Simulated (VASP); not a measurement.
# GdCl3 (Pm-3m) in VASP: single point with LDA+U

Aim: the single point of GdCl3 with LDA+U.

Program: VASP 6.6.1. These are calculated values, not measurements. Logs are shortened: lines on timing, memory, paths and dates and some standing lists are left out, and cuts for length are marked.

### 1 The crystal as given

It takes space group Pm-3m (No. 221, cubic). Conventional cell: a = 5.532 Å, b = 5.532 Å, c = 5.532 Å, α = 90.00°, β = 90.00°, γ = 90.00°. Gd (site symmetry m-3m) is surrounded by 6 Cl at 2.77 Å. Cl (site symmetry 4/mmm) is surrounded by 2 Gd at 2.77 Å.

The cell comes from a database or a generator and needn't be the stable form of this composition.

### 2 Single point, LDA+U, collinear spin, typed start

Input file INCAR:

```
SYSTEM = GdCl3
ALGO = Normal
EDIFF = 1E-6
ENCUT = 520
GGA = CA
ISIF = 2
ISMEAR = 0
ISPIN = 2
LASPH = .TRUE.
LCHARG = .TRUE.
LDAU = .TRUE.
LDAUJ = 0 0
LDAUL = 3 -1
LDAUPRINT = 1
LDAUTYPE = 2
LDAUU = 4 0
LELF = .TRUE.
LMAXMIX = 6
LORBIT = 11
LREAL = .FALSE.
LVHAR = .TRUE.
LWAVE = .FALSE.
MAGMOM = 7 0 0 0
NBANDS = 32
NELM = 150
PREC = Accurate
SIGMA = 0.05
```

Input file KPOINTS:

```
k-points
0
G
  4 4 4
  0 0 0
```

Input file POSCAR:

```
GdCl3
1.0
    5.5323984100      0.0000000000      0.0000000000
    0.0000000000      5.5323984100      0.0000000000
    0.0000000000      0.0000000000      5.5323984100
Gd Cl
1 3
Direct
    0.0000000000      0.0000000000      0.0000000000
    0.5000000000      0.0000000000      0.0000000000
    0.0000000000      0.0000000000      0.5000000000
    0.0000000000      0.5000000000      0.0000000000
```

Potentials or basis: VASP PAW PBE potentials, release 64 (Gd, Cl).

Started as:

```sh
cat potpaw_PBE.64/Gd/POTCAR potpaw_PBE.64/Cl/POTCAR > POTCAR
mpirun -np 1 vasp_std > vasp.out
```

OUTCAR:

```text
SYSTEM = GdCl3
   EDIFF = 1E-6
   ENCUT = 520
   GGA = CA
   ISIF = 2
   ISMEAR = 0
   ISPIN = 2
   LASPH = .TRUE.
   LORBIT = 11
   LREAL = .FALSE.
   NELM = 150
   PREC = Accurate

 ion  position               nearest neighbor table
   1  0.000  0.000  0.000-   2 2.77   3 2.77   4 2.77   3 2.77   4 2.77   2 2.77
   2  0.500  0.000  0.000-   1 2.77   1 2.77
   3  0.000  0.000  0.500-   1 2.77   1 2.77
   4  0.000  0.500  0.000-   1 2.77   1 2.77

  LATTYP: Found a simple cubic cell.
 ALAT       =     5.5323984100

  Lattice vectors:

 A1 = (   5.5323984100,   0.0000000000,   0.0000000000)
 A2 = (   0.0000000000,   5.5323984100,   0.0000000000)
 A3 = (   0.0000000000,   0.0000000000,   5.5323984100)

Analysis of symmetry for initial positions (statically):
=====================================================================
 Subroutine PRICEL returns:
 Original cell was already a primitive cell.

 Routine SETGRP: Setting up the symmetry group for a
 simple cubic supercell.

 Subroutine GETGRP returns: Found 48 space group operations
 (whereof 48 operations were pure point group operations)
 out of a pool of 48 trial point group operations.

The static configuration has the point symmetry O_h .

Analysis of symmetry for dynamics (positions and initial velocities):
=====================================================================
 Subroutine PRICEL returns:
 Original cell was already a primitive cell.

 Routine SETGRP: Setting up the symmetry group for a
 simple cubic supercell.

 Subroutine GETGRP returns: Found 48 space group operations
 (whereof 48 operations were pure point group operations)
 out of a pool of 48 trial point group operations.

The dynamic configuration has the point symmetry O_h .

Analysis of structural, dynamic, and magnetic symmetry:
=====================================================================
 Subroutine PRICEL returns:
 Original cell was already a primitive cell.

 Routine SETGRP: Setting up the symmetry group for a
[... 175 lines left out ...]
  o =  0.9930  v =  0.0000  0.0000  0.0000 -0.9998 -0.0129  0.0000  0.0166  0.0000  0.0000  0.0000  0.0000  0.0000  0.0000  0.0000      0.0000  0.0000  0.0000  0.0000  0.0000  0.0000  0.0000  0.0000  0.0000  0.0000  0.0000  0.0000  0.0000  0.0000
  o =  0.9930  v =  0.0000  0.0000  0.0000 -0.0210  0.6122 -0.0000 -0.7904  0.0000  0.0000  0.0000  0.0000  0.0000  0.0000  0.0000      0.0000  0.0000  0.0000  0.0000  0.0000  0.0000  0.0000  0.0000  0.0000  0.0000  0.0000  0.0000  0.0000  0.0000
  o =  0.9930  v = -0.7906  0.0000 -0.6124 -0.0000  0.0000 -0.0000 -0.0000  0.0000  0.0000  0.0000  0.0000  0.0000  0.0000  0.0000      0.0000  0.0000  0.0000  0.0000  0.0000  0.0000  0.0000  0.0000  0.0000  0.0000  0.0000  0.0000  0.0000  0.0000

 number of electron      38.9999990 magnetization       7.0000005

 Free energy of the ion-electron system (eV)
  ---------------------------------------------------
  ext. energy  EPLUGINS =         0.00000000
  ---------------------------------------------------
  free energy    TOTEN  =       -26.49592787 eV

  energy without entropy =      -26.49592787  energy(sigma->0) =      -26.49592787

 E-fermi :  -2.6773     XC(G=0):  -6.9446

 val. band max:       -3.0568683786   @ k =   0.5000   0.5000   0.5000
 cond. band min:       0.1459088656   @ k =   0.5000   0.5000   0.5000
 fundamental gap:      3.2027772441
 Fermi energy:        -2.6773041218

 spin component 1

 k-point     1 :       0.0000    0.0000    0.0000
  band No.  band energies     occupation
      1     -46.8158      1.00000
      2     -24.2678      1.00000
      3     -24.2678      1.00000
      4     -24.2678      1.00000
      5     -15.9123      1.00000
      6     -15.6619      1.00000
[... 329 lines left out ...]
     30       5.0987      0.00000
     31       5.3787      0.00000
 Fermi energy:        -2.6773041218

 spin component 2

 k-point     1 :       0.0000    0.0000    0.0000
  band No.  band energies     occupation
      1     -43.9399      1.00000
      2     -22.1993      1.00000
      3     -22.1993      1.00000
      4     -22.1993      1.00000
      5     -15.9053      1.00000
      6     -15.6652      1.00000
[... 329 lines left out ...]
     30       5.3400      0.00000
     31       6.3133      0.00000
 [bands above 31 left out]

------------------------ aborting loop because EDIFF is reached ----------------------------------------

  FORCE on cell =-STRESS in cart. coord.  units (eV):
  Direction    XX          YY          ZZ          XY          YZ          ZX
  --------------------------------------------------------------------------------------
  -------------------------------------------------------------------------------------
  Total       -5.0360280     -5.0360280     -5.0360280      0.0000000      0.0000000      0.0000000
  in kB      -47.6495034    -47.6495034    -47.6495034      0.0000000      0.0000000      0.0000000
  external PRESSURE =     -47.6495034 kB  Pullay stress =       0.0000000 kB

 VOLUME and BASIS-vectors are now :
 -----------------------------------------------------------------------------
  energy-cutoff  :      520.00
  volume of cell :      169.33
      direct lattice vectors                 reciprocal lattice vectors
     5.532398410  0.000000000  0.000000000     0.180753432  0.000000000  0.000000000
     0.000000000  5.532398410  0.000000000     0.000000000  0.180753432  0.000000000
     0.000000000  0.000000000  5.532398410     0.000000000  0.000000000  0.180753432

 POSITION                                       TOTAL-FORCE (eV/Angst)
 -----------------------------------------------------------------------------------
      0.00000      0.00000      0.00000         0.000000      0.000000      0.000000
      2.76620      0.00000      0.00000         0.000000      0.000000      0.000000
      0.00000      0.00000      2.76620         0.000000      0.000000      0.000000
      0.00000      2.76620      0.00000         0.000000      0.000000      0.000000
 -----------------------------------------------------------------------------------
    total drift:                               -0.000000      0.000000     -0.000000

  FREE ENERGIE OF THE ION-ELECTRON SYSTEM (eV)
  ---------------------------------------------------
  free  energy   TOTEN  =       -26.4959278665 eV

  energy  without entropy=      -26.4959278665  energy(sigma->0) =      -26.49592787

 total charge

# of ion       s       p       d       f       tot
--------------------------------------------------
    1        2.012   5.591   0.368   6.991  14.962
    2        1.574   3.494   0.000   0.000   5.067
    3        1.574   3.494   0.000   0.000   5.067
    4        1.574   3.494   0.000   0.000   5.067
--------------------------------------------------
tot          6.734  16.072   0.368   6.991  30.165

 magnetization (x)

# of ion       s       p       d       f       tot
--------------------------------------------------
    1       -0.005  -0.066   0.037   6.883   6.850
    2       -0.001  -0.010   0.000   0.000  -0.011
    3       -0.001  -0.010   0.000   0.000  -0.011
    4       -0.001  -0.010   0.000   0.000  -0.011
--------------------------------------------------
tot         -0.007  -0.097   0.037   6.883   6.816
```

stdout:

```text
POSCAR found type information on POSCAR GdCl
 POSCAR found :  2 types and       4 ions
 scaLAPACK will be used
 -----------------------------------------------------------------------------
|                                                                             |
|                                                                             |
|     You enforced a specific xc type in the INCAR file but a different       |
|     I HOPE YOU KNOW WHAT YOU ARE DOING!                                     |
|                                                                             |
 -----------------------------------------------------------------------------

 LDA part: xc-table for (Slater(with rela. corr.)+CA(PZ))
 , standard interpolation
 POSCAR, INCAR and KPOINTS ok, starting setup
 FFT: planning ... GRIDC
 FFT: planning ... GRID_SOFT
 FFT: planning ... GRID
 WAVECAR not read
 entering main loop
```

It took 3.9 min on 1 thread of AMD EPYC 7R13, shared host; peak memory 0.25 GiB.

What came out:

```yaml
Free_energy: -26.4959 eV
Pressure: -4.8 GPa
Band_gap_on_the_k_mesh: 3.20 eV, direct
Net_moment: 7.00 μB per cell
Site_moments: Gd +6.85; Cl -0.01 μB
Valence_electrons_inside_the_program's_atomic_spheres: Gd 14.96; Cl 5.07
```

Eigenvalues of the final occupation matrices:
```tsv
site	spin	trace	eigenvalues
site 1 f	1	6.94	0.99 0.99 0.99 0.99 0.99 0.99 0.99
site 1 f	2	0.05	0.00 0.01 0.01 0.01 0.01 0.01 0.01
```

Caveat: the PAW data sets were made with another functional, which shifts forces and pressure a little; spin-orbit coupling is left out, which moves the levels of the heavy elements; a cell with one magnetic atom can't hold antiferromagnetic order, which such compounds often take.
